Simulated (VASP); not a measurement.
Consider the following.

```
HgS
1.0
    0.00000     2.85115     2.99337
    2.84997     0.00000     2.99337
    2.84997     2.85115     0.00000
Hg S
1 1
Direct
  0.00000   0.00000   0.00000
  0.24088   0.25912   0.25912
```

These are TPSS meta-GGA, VASP's PBE PAW potentials (set 64) (plane waves; VASP 6.6.1) values and carry that method's errors. Numerical set-up: 400 eV cut-off, 7×7×7 Γ-centred mesh, Gaussian smearing of 0.050 eV, potentials Hg S.

Unless said otherwise, spin-orbit coupling is left out, though it shifts the bands of the heavy elements here.

### Question
What does the run give for the energy per atom (σ→0), pressure, largest force, band gap (on the k-mesh) with the smallest direct gap where there is one?

### Answer

```yaml
band gap (on the k-mesh): 0.03 eV
smallest direct gap (on the k-mesh): 0.03 eV
energy per atom (σ→0): -4.706 eV/atom
pressure: 7.16 GPa
largest_force: 0.189 eV/Å
```

Total energies compare only between runs with the same potentials, cut-off and functional.

The compound is HgS in the zinc blende structure, metacinnabar; cinnabar is the stable form. The cell was not relaxed at this level, atoms are displaced from their ideal sites. The run is one of a series of settings (GGA removed, LMIXTAU = .TRUE., METAGGA = TPSS against the base run), some of them coarse on purpose.
